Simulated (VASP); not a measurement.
Runs of VASP 6.6.1 on SiSnF2. The cell holds a slab with vacuum, 4 atoms: a = 4.082 Å, b = 4.082 Å, c = 32.000 Å, α = 90.00°, β = 90.00°, γ = 120.00°. The cell was built by a generator and needn't be a form met in nature.

```tsv
cell	k mesh	smearing	gap on the mesh (eV)	largest force (eV/Å)
P3m1, 115.47 Å³/atom	6 × 6 × 1	gaussian 0.1 eV	(b)	(a)
P3m1, 136.53 Å³/atom	9 × 9 × 1	gaussian 0.02 eV	0.41	0.19
strain along x +0.020, atoms relaxed	9 × 9 × 1	gaussian 0.02 eV	0.23	0.18
P3m1, 136.53 Å³/atom	6 × 6 × 1	gaussian 0.1 eV	0.41	0.19
P3m1, 136.77 Å³/atom	9 × 9 × 1	gaussian 0.02 eV	0.40	0.19
```

Alike in all rows: task single point; level PBE+D3(BJ); potentials or basis VASP PAW PBE potentials, release 64 (Si, Sn_d, F); no spin polarisation; cutoff (eV) 520.

Q: Fill in the values left out.

A: (a) 1.10; (b) 0.33.

Caveats: spin-orbit coupling is left out, which moves the levels of the heavy elements.

A k mesh can miss the band edges, and the runs leave out spin-orbit coupling on Sn.

Run times: 5 timed runs behind this (PBE+D3(BJ) single point; inputs of 4 atoms) needed 86 s to 7.5 min of wall time each (median 4 min), on one MPI rank of AMD EPYC 9R45 (Zen 5). Launch command: `mpirun -np 1 vasp_std > vasp.out`. The hosts were shared with other jobs, which can slow a run.
